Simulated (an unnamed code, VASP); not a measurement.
# SnGe: VASP beside the unnamed code

Aim: how closely do two programs agree when they are given the same cell, functional and k mesh? The cell is taken from a series of runs on this material, whose earlier steps may have relaxed, scaled, displaced or heated it; both programs get it as it stands.

Program: the unnamed code. Level of theory: plane waves, with VASP 6.6.1 beside it; PBEsol. Results are calculated unless marked as measured.

## 1. Set-up

The cell holds 2 atoms: 1 Ge and 1 Sn. Cell: a = 4.214 Å, b = 4.278 Å, c = 25.300 Å, α = 90.0°, β = 90.0°, γ = 119.5°. Vacuum lies along c.

Structure file:

```xyz
2
Lattice="4.2136 0.0000 0.0000 -2.1068 3.7235 0.0000 0.0000 0.0000 25.3000" Properties=species:S:1:pos:R:3
Ge    0.0000    2.4905   10.3837
Sn    2.1068    1.2330    9.6163
```

## 2. VASP: zone-centre phonons, PBEsol, pair 1

Second derivatives magnify differences that forces hide, and they need a tight electronic threshold.

Lines of VASP's logs that name or quote its potential files are left out.

INCAR

```
SYSTEM = SnGe
PREC = Accurate
ENCUT = 500
EDIFF = 1E-08
NELM = 120
ISMEAR = 0
SIGMA = 0.01
LREAL = .FALSE.
ALGO = Normal
GGA = PS
NBANDS = 20
LORBIT = 11
LWAVE = .FALSE.
LCHARG = .FALSE.
ISIF = 2
IBRION = 8
LASPH = .TRUE.
GGA_COMPAT = .FALSE.
EFERMI = MIDGAP
NELMDL = -8
KPAR = 2
```

POSCAR

```
SnGe
1.0
    4.2135525034      0.0000000000      0.0000000000
   -2.1067762517      3.7235137838      0.0000000000
    0.0000000000      0.0000000000     25.3000000000
Ge Sn
1 1
Direct
    0.3344281517      0.6688563034      0.4104237104
    0.6655718483      0.3311436966      0.3800901236
```

KPOINTS

```
Automatic mesh
0
Gamma
9 9 1
0 0 0
```

The projector-augmented-wave data sets are Ge_d and Sn_d (PBE family, release 64).

Command:

```sh
mpirun -np 2 vasp_std
```

Numbers of over 12 decimals in the logs are rounded to 6 here.

Output:

```text
[banner, memory and clock lines left out]
running    2 mpi-ranks, on    1 nodes
 distrk:  each k-point on    1 cores,    2 groups
 distr:  one band on    1 cores,    1 groups

 POSCAR found type information on POSCAR GeSn
 POSCAR found :  2 types and       2 ions
|                                                                             |
|               ----> ADVICE to this user running VASP <----                  |
|                                                                             |
|     You enforced a specific xc type in the INCAR file but a different       |
|     [... a line on the potential file left out ...]
|     I HOPE YOU KNOW WHAT YOU ARE DOING!                                     |
|                                                                             |

 LDA part: xc-table for (Slater+PW92), standard interpolation
 POSCAR, INCAR and KPOINTS ok, starting setup
 FFT: planning ... GRIDC
 FFT: planning ... GRID_SOFT
 FFT: planning ... GRID
 WAVECAR not read
 entering main loop
       N       E                     dE             d eps       ncg     rms          rms(c)
DAV:   1     0.165540838485E+03    0.16554E+03   -0.13198E+04  1200   0.120E+03
DAV:   2     0.868155384613E+01   -0.15686E+03   -0.15364E+03  1156   0.264E+02
DAV:   3    -0.771477333293E+01   -0.16396E+02   -0.16360E+02  1420   0.110E+02
DAV:   4    -0.824563789151E+01   -0.53086E+00   -0.53030E+00  1192   0.240E+01
DAV:   5    -0.827097441638E+01   -0.25337E-01   -0.25335E-01  1384   0.452E+00
DAV:   6    -0.827195990541E+01   -0.98549E-03   -0.98548E-03  1500   0.663E-01
DAV:   7    -0.827198503052E+01   -0.25125E-04   -0.25125E-04  1404   0.101E-01
DAV:   8    -0.827198607685E+01   -0.10463E-05   -0.10463E-05  1532   0.202E-02    0.317E+00
DAV:   9    -0.808387093578E+01    0.18812E+00   -0.29580E-01  1260   0.430E+00    0.177E+00
DAV:  10    -0.801169452170E+01    0.72176E-01   -0.16700E-01  1344   0.350E+00    0.329E-01
DAV:  11    -0.800911122781E+01    0.25833E-02   -0.26457E-02  1188   0.170E+00    0.162E-01
DAV:  12    -0.800769976518E+01    0.14115E-02   -0.29511E-03  1244   0.435E-01    0.698E-02
DAV:  13    -0.800704518268E+01    0.65458E-03   -0.59905E-04  1372   0.154E-01    0.407E-02
DAV:  14    -0.800697894864E+01    0.66234E-04   -0.53864E-04  1144   0.109E-01    0.242E-02
[...]
DAV:  21    -0.800820502170E+01   -0.34955E-04   -0.12691E-06  1156   0.457E-03    0.574E-04
DAV:  22    -0.800821847694E+01   -0.13455E-04   -0.53098E-07  1144   0.415E-03    0.329E-04
DAV:  23    -0.800822049583E+01   -0.20189E-05   -0.39522E-08  1096   0.162E-03    0.151E-04
DAV:  24    -0.800822208528E+01   -0.15895E-05   -0.35295E-08   920   0.719E-04    0.435E-05
DAV:  25    -0.800822239003E+01   -0.30474E-06   -0.35146E-09  1092   0.353E-04    0.304E-05
DAV:  26    -0.800822251811E+01   -0.12809E-06   -0.10591E-09   884   0.162E-04    0.129E-05
DAV:  27    -0.800822255182E+01   -0.33704E-07    0.21563E-10   948   0.139E-04    0.521E-06
DAV:  28    -0.800822255685E+01   -0.50313E-08    0.70021E-10   912   0.747E-05
   1 F= -.80082226E+01 E0= -.80082226E+01  d E =-.116582E-58
 Linear response reoptimize wavefunctions to high precision
DAV:   1    -0.800822256214E+01   -0.52933E-08    0.69151E-10   856   0.524E-05
DAV:   2    -0.800822256212E+01    0.20009E-10    0.76576E-10   840   0.318E-05
 Linear response DOF=           6
 Linear response progress:
  Degree of freedom:   1/  6
       N       E                     dE             d eps       ncg     rms          rms(c)
RMM:   1    -0.188102607832E+00   -0.18810E+00    0.75300E+00  2253   0.428E+01
RMM:   2    -0.195815101493E+00   -0.77125E-02   -0.16103E-02  2997   0.101E+00    0.714E-02
RMM:   3    -0.195988327903E+00   -0.17323E-03   -0.21211E-03  3269   0.367E-01    0.413E-02
RMM:   4    -0.196020516473E+00   -0.32189E-04   -0.29837E-04  3369   0.146E-01    0.805E-03
RMM:   5    -0.196053596187E+00   -0.33080E-04   -0.47362E-05  3414   0.580E-02    0.384E-03
RMM:   6    -0.196087372021E+00   -0.33776E-04   -0.76194E-06  3383   0.217E-02    0.704E-04
RMM:   7    -0.196086376987E+00    0.99503E-06   -0.19665E-06  3335   0.984E-03    0.565E-04
RMM:   8    -0.196089281028E+00   -0.29040E-05   -0.49429E-07  3417   0.433E-03    0.190E-04
RMM:   9    -0.196087803366E+00    0.14777E-05   -0.18194E-07  3401   0.224E-03    0.152E-04
RMM:  10    -0.196089497655E+00   -0.16943E-05   -0.28935E-08  3485   0.962E-04    0.226E-05
RMM:  11    -0.196089388311E+00    0.10934E-06    0.23074E-10  3612   0.486E-04    0.356E-05
RMM:  12    -0.196089785639E+00   -0.39733E-06    0.78161E-09  3490   0.243E-04    0.968E-06
RMM:  13    -0.196089610960E+00    0.17468E-06    0.32864E-08  3492   0.140E-04    0.191E-05
RMM:  14    -0.196089616788E+00   -0.58286E-08   -0.17526E-08  3615   0.766E-05    0.219E-05
 first order change of Fermi-energy  -0.60563E-03
 force on displaced ion       1 direction 1 :  -9.660  -0.058   0.000
 Linear response progress:
  Degree of freedom:   2/  6
       N       E                     dE             d eps       ncg     rms          rms(c)
RMM:   1    -0.188354332709E+00   -0.18835E+00    0.74041E+00  1366   0.425E+01
RMM:   2    -0.196064922130E+00   -0.77106E-02   -0.15810E-02  1828   0.102E+00    0.712E-02
RMM:   3    -0.196264537433E+00   -0.19962E-03   -0.21422E-03  1996   0.371E-01    0.417E-02
[...]
RMM:   6    -0.208670319880E+00   -0.50163E-05   -0.79019E-06  2009   0.267E-02    0.176E-03
RMM:   7    -0.208677641744E+00   -0.73219E-05   -0.15979E-06  2152   0.114E-02    0.903E-04
RMM:   8    -0.208685433749E+00   -0.77920E-05   -0.38963E-07  2017   0.451E-03    0.461E-04
RMM:   9    -0.208688452174E+00   -0.30184E-05   -0.17842E-07  1958   0.260E-03    0.272E-04
RMM:  10    -0.208692992621E+00   -0.45404E-05   -0.24220E-07  1949   0.174E-03    0.246E-04
RMM:  11    -0.208694072298E+00   -0.10797E-05   -0.17129E-07  2068   0.109E-03    0.154E-04
RMM:  12    -0.208695360812E+00   -0.12885E-05   -0.26121E-08  1889   0.696E-04    0.764E-05
RMM:  13    -0.208695675404E+00   -0.31459E-06   -0.12238E-08  2008   0.332E-04    0.603E-05
RMM:  14    -0.208695929579E+00   -0.25417E-06   -0.75719E-09  2011   0.236E-04    0.206E-05
RMM:  15    -0.208695961235E+00   -0.31656E-07   -0.13062E-09  2077   0.150E-04    0.152E-05
RMM:  16    -0.208695965223E+00   -0.39885E-08   -0.65748E-10  2030   0.894E-05    0.657E-06
 first order change of Fermi-energy  -0.28317E+00
 force on displaced ion       1 direction 3 :  -0.000  -0.104  -3.456
 Linear response progress:
  Degree of freedom:   4/  6
       N       E                     dE             d eps       ncg     rms          rms(c)
RMM:   1    -0.213666431857E+00   -0.21367E+00    0.46293E-01  1926   0.897E+00
RMM:   2    -0.218946426715E+00   -0.52800E-02   -0.24528E-02  2841   0.145E+00    0.107E-01
RMM:   3    -0.219356175413E+00   -0.40975E-03   -0.51989E-03  3323   0.678E-01    0.382E-02
RMM:   4    -0.219408618013E+00   -0.52443E-04   -0.11554E-03  3544   0.351E-01    0.244E-02
RMM:   5    -0.219430601387E+00   -0.21983E-04   -0.28736E-04  3246   0.161E-01    0.868E-03
RMM:   6    -0.219450854830E+00   -0.20253E-04   -0.79503E-05  3565   0.844E-02    0.419E-03
RMM:   7    -0.219460499093E+00   -0.96443E-05   -0.23213E-05  3485   0.440E-02    0.346E-03
RMM:   8    -0.219473394691E+00   -0.12896E-04   -0.62883E-06  3405   0.228E-02    0.983E-04
RMM:   9    -0.219473518741E+00   -0.12405E-06   -0.19516E-06  3542   0.114E-02    0.129E-03
RMM:  10    -0.219474501611E+00   -0.98287E-06   -0.51331E-07  3570   0.609E-03    0.126E-03
RMM:  11    -0.219475470847E+00   -0.96924E-06   -0.16202E-07  3552   0.315E-03    0.117E-03
 first order change of Fermi-energy   0.37896E-03
 force on displaced ion       2 direction 1 :  -9.723  -0.052  -0.000
 Linear response progress:
  Degree of freedom:   5/  6
       N       E                     dE             d eps       ncg     rms          rms(c)
RMM:   1    -0.213882271898E+00   -0.21388E+00    0.43641E-01  1146   0.888E+00
RMM:   2    -0.219273678702E+00   -0.53914E-02   -0.24881E-02  1776   0.144E+00    0.112E-01
RMM:   3    -0.219695966087E+00   -0.42229E-03   -0.54675E-03  2064   0.673E-01    0.389E-02
RMM:   4    -0.219755539212E+00   -0.59573E-04   -0.11691E-03  2108   0.353E-01    0.259E-02
RMM:   5    -0.219786647028E+00   -0.31108E-04   -0.28939E-04  1961   0.163E-01    0.820E-03
RMM:   6    -0.219805891912E+00   -0.19245E-04   -0.80355E-05  2162   0.842E-02    0.412E-03
RMM:   7    -0.219814666954E+00   -0.87750E-05   -0.24841E-05  2136   0.450E-02    0.372E-03
RMM:   8    -0.219828165516E+00   -0.13499E-04   -0.67344E-06  2045   0.237E-02    0.996E-04
RMM:   9    -0.219829168207E+00   -0.10027E-05   -0.23836E-06  2086   0.118E-02    0.118E-03
RMM:  10    -0.219829875320E+00   -0.70711E-06   -0.68892E-07  2230   0.632E-03    0.127E-03
RMM:  11    -0.219828427989E+00    0.14473E-05   -0.31412E-07  2079   0.330E-03    0.175E-03
RMM:  12    -0.219836003070E+00   -0.75751E-05   -0.85987E-08  1939   0.178E-03    0.230E-04
RMM:  13    -0.219835992123E+00    0.10947E-07   -0.28657E-08  2085   0.974E-04    0.149E-04
RMM:  14    -0.219836197196E+00   -0.20507E-06   -0.32279E-08  2094   0.540E-04    0.125E-04
RMM:  15    -0.219836527330E+00   -0.33013E-06   -0.75329E-08  2102   0.310E-04    0.156E-04
RMM:  16    -0.219836215435E+00    0.31190E-06   -0.75051E-08  2197   0.167E-04    0.739E-05
RMM:  17    -0.219835943417E+00    0.27202E-06   -0.55566E-08  2004   0.105E-04    0.121E-05
RMM:  18    -0.219836026196E+00   -0.82780E-07   -0.36214E-08  2084   0.583E-05    0.135E-05
RMM:  19    -0.219835945367E+00    0.80829E-07   -0.31731E-08  2039   0.388E-05    0.107E-05
RMM:  20    -0.219835944260E+00    0.11072E-08   -0.25357E-08  2099   0.278E-05    0.132E-05
 first order change of Fermi-energy  -0.12406E+00
 force on displaced ion       2 direction 2 :   0.000  -9.639  -0.088
 Linear response progress:
  Degree of freedom:   6/  6
       N       E                     dE             d eps       ncg     rms          rms(c)
RMM:   1    -0.230104808448E+00   -0.23010E+00    0.82425E-01  1133   0.107E+01
RMM:   2    -0.237496226968E+00   -0.73914E-02   -0.23045E-02  1902   0.106E+00    0.738E-02
RMM:   3    -0.237606670350E+00   -0.11044E-03   -0.26126E-03  2048   0.452E-01    0.288E-02
RMM:   4    -0.237543886553E+00    0.62784E-04   -0.61567E-04  1981   0.214E-01    0.178E-02
RMM:   5    -0.237545038577E+00   -0.11520E-05   -0.12267E-04  2099   0.109E-01    0.128E-02
RMM:   6    -0.237537450000E+00    0.75886E-05   -0.36245E-05  1814   0.585E-02    0.300E-03
RMM:   7    -0.237538639552E+00   -0.11896E-05   -0.11460E-05  2166   0.277E-02    0.136E-03
RMM:   8    -0.237549372551E+00   -0.10733E-04   -0.20407E-06  2042   0.137E-02    0.756E-04
RMM:   9    -0.237559501595E+00   -0.10129E-04   -0.72932E-07  1824   0.676E-03    0.515E-04
RMM:  10    -0.237561323629E+00   -0.18220E-05   -0.30078E-07  1861   0.375E-03    0.405E-04
RMM:  11    -0.237565650808E+00   -0.43272E-05   -0.17626E-07  1984   0.193E-03    0.173E-04
RMM:  12    -0.237566560060E+00   -0.90925E-06   -0.83075E-08  1927   0.962E-04    0.108E-04
RMM:  13    -0.237567323974E+00   -0.76391E-06   -0.81000E-08  1985   0.663E-04    0.816E-05
RMM:  14    -0.237567698882E+00   -0.37491E-06   -0.19317E-08  1969   0.336E-04    0.474E-05
RMM:  15    -0.237567556404E+00    0.14248E-06   -0.12283E-08  1967   0.235E-04    0.243E-05
RMM:  16    -0.237567544697E+00    0.11707E-07   -0.28843E-09  2056   0.133E-04    0.122E-05
RMM:  17    -0.237567598400E+00   -0.53703E-07   -0.22537E-09  2038   0.897E-05    0.669E-06
RMM:  18    -0.237567681858E+00   -0.83458E-07   -0.36882E-10  2029   0.477E-05    0.603E-06
RMM:  19    -0.237567689923E+00   -0.80652E-08   -0.24042E-09  1984   0.366E-05    0.291E-06
 first order change of Fermi-energy   0.28283E+00
 force on displaced ion       2 direction 3 :  -0.000  -0.088  -3.453
 Linear response finished
```

From OUTCAR (step 2):

```text
ion  position               nearest neighbor table
   1  0.334  0.669  0.410-   2 2.57   2 2.57   2 2.58
   2  0.666  0.331  0.380-   1 2.57   1 2.57   1 2.58

  LATTYP: Found a base centered orthorhombic cell.
 ALAT       =     4.2135525034
 B/A-ratio  =     1.7673987832
 C/A-ratio  =     6.0044344955

 Subroutine GETGRP returns: Found  2 space group operations
 (whereof  2 operations were pure point group operations)

The static configuration has the point symmetry C_1h.

 Found     25 irreducible k-points:

   k-points           NKPTS =     25   k-points in BZ     NKDIM =     25   number of bands    NBANDS=     20

   dimension x,y,z NGX =    32 NGY =   32 NGZ =  192
   dimension x,y,z NGXF=    64 NGYF=   64 NGZF=  384

   ENCUT  =  500.0 eV  36.75 Ry    6.06 a.u.   7.68  7.80 46.13*2*pi/ulx,y,z

   NELECT =      28.0000    total number of electrons

 k-points in reciprocal lattice and weights: Automatic mesh
   0.00000000  0.00000000  0.00000000       0.012
   0.11111111 -0.00000000  0.00000000       0.049
   0.22222222  0.00000000  0.00000000       0.049
   0.33333333  0.00000000  0.00000000       0.049
   0.44444444  0.00000000  0.00000000       0.049
   0.00000000  0.11111111  0.00000000       0.025
   0.11111111  0.11111111  0.00000000       0.049
   0.22222222  0.11111111  0.00000000       0.049
   0.33333333  0.11111111  0.00000000       0.049
[...]
0.00000000  0.44444444  0.00000000       0.025
   0.11111111  0.44444444  0.00000000       0.025

 average (electrostatic) potential at core
       1 -81.6657       2-109.6245

  Total        0.7921616      0.2747416     -0.0249680      0.0000000     -0.0005911      0.0000000
  in kB        3.1974404      1.1089531     -0.1007794      0.0000000     -0.0023861      0.0000000
  external PRESSURE =       1.4018714 kB  Pullay stress =       0.0000000 kB

  energy-cutoff  :      500.00
  volume of cell :      396.94
      direct lattice vectors                 reciprocal lattice vectors
     4.213552503  0.000000000  0.000000000     0.237329427  0.134281764  0.000000000
    -2.106776252  3.723513784  0.000000000     0.000000000  0.268563528  0.000000000
     0.000000000  0.000000000 25.300000000     0.000000000  0.000000000  0.039525692

 POSITION                                       TOTAL-FORCE (eV/Angst)
 -----------------------------------------------------------------------------------
      0.00000      2.49050     10.38372         0.000000     -0.000861     -0.000034
      2.10678      1.23302      9.61628        -0.000000      0.000861      0.000034
 -----------------------------------------------------------------------------------
    total drift:                               -0.000001      0.000726     -0.000264

 Eigenvectors and eigenvalues of the dynamical matrix
 ----------------------------------------------------

   1 f  =    7.247841 THz    45.539529 2PiTHz  241.761956 cm-1    29.974649 meV
             X         Y         Z           dx          dy          dz
      0.000000  2.490496 10.383720     0.786728    0.000000    0.000000
      2.106776  1.233018  9.616280    -0.617300   -0.000000   -0.000000

   2 f  =    7.231582 THz    45.437372 2PiTHz  241.219624 cm-1    29.907408 meV
             X         Y         Z           dx          dy          dz
      0.000000  2.490496 10.383720    -0.000000    0.787594    0.012641
      2.106776  1.233018  9.616280     0.000000   -0.615994   -0.009357

   3 f  =    4.328065 THz    27.194032 2PiTHz  144.368697 cm-1    17.899429 meV
             X         Y         Z           dx          dy          dz
      0.000000  2.490496 10.383720    -0.000000    0.011794   -0.787712
      2.106776  1.233018  9.616280    -0.000000   -0.010440    0.615842

   4 f/i=    0.002971 THz     0.018665 2PiTHz    0.099088 cm-1     0.012285 meV
             X         Y         Z           dx          dy          dz
      0.000000  2.490496 10.383720    -0.000000    0.182201   -0.588681
      2.106776  1.233018  9.616280    -0.000000    0.232308   -0.752522

   5 f/i=    0.004243 THz     0.026658 2PiTHz    0.141525 cm-1     0.017547 meV
             X         Y         Z           dx          dy          dz
      0.000000  2.490496 10.383720     0.000000   -0.588523   -0.181119
      2.106776  1.233018  9.616280     0.000000   -0.752646   -0.233154

   6 f/i=    0.011483 THz     0.072148 2PiTHz    0.383022 cm-1     0.047489 meV
             X         Y         Z           dx          dy          dz
      0.000000  2.490496 10.383720     0.617300    0.000000   -0.000000
      2.106776  1.233018  9.616280     0.786728    0.000000   -0.000000

 ELASTIC MODULI CONTR FROM IONIC RELAXATION (kBar)
 Direction    XX          YY          ZZ          XY          YZ          ZX
 --------------------------------------------------------------------------------
 XX         -39.3225      6.9601    -11.9248      0.0000    -18.9338      0.0000
 YY           6.9601    -33.9271    -11.2897     -0.0000     16.2693     -0.0000
 ZZ         -11.9248    -11.2897     -9.1086     -0.0000     -0.4472     -0.0000
 XY           0.0000     -0.0000     -0.0000    -20.7918      0.0000    -22.3746
 YZ         -18.9338     16.2693     -0.4472      0.0000    -14.2206      0.0000
 ZX           0.0000     -0.0000     -0.0000    -22.3746      0.0000    -24.0778
 --------------------------------------------------------------------------------
```

(Part 1 of 2 ends here.)

[Lines on the potential files, build, host, timing and source positions are cut from VASP's logs without a mark.]

[Logs are printed without paths, hosts, clocks, repeated set-up lines and the standing remarks that a program may print on its own settings, such as how far it seeks lower states.]

[Hosts, paths, dates, database ids (printed as entryN), source tags and the programs' standing remarks are cut or masked in the printed files.]

[VASP runs that did not converge can be left out without a line of their own.]
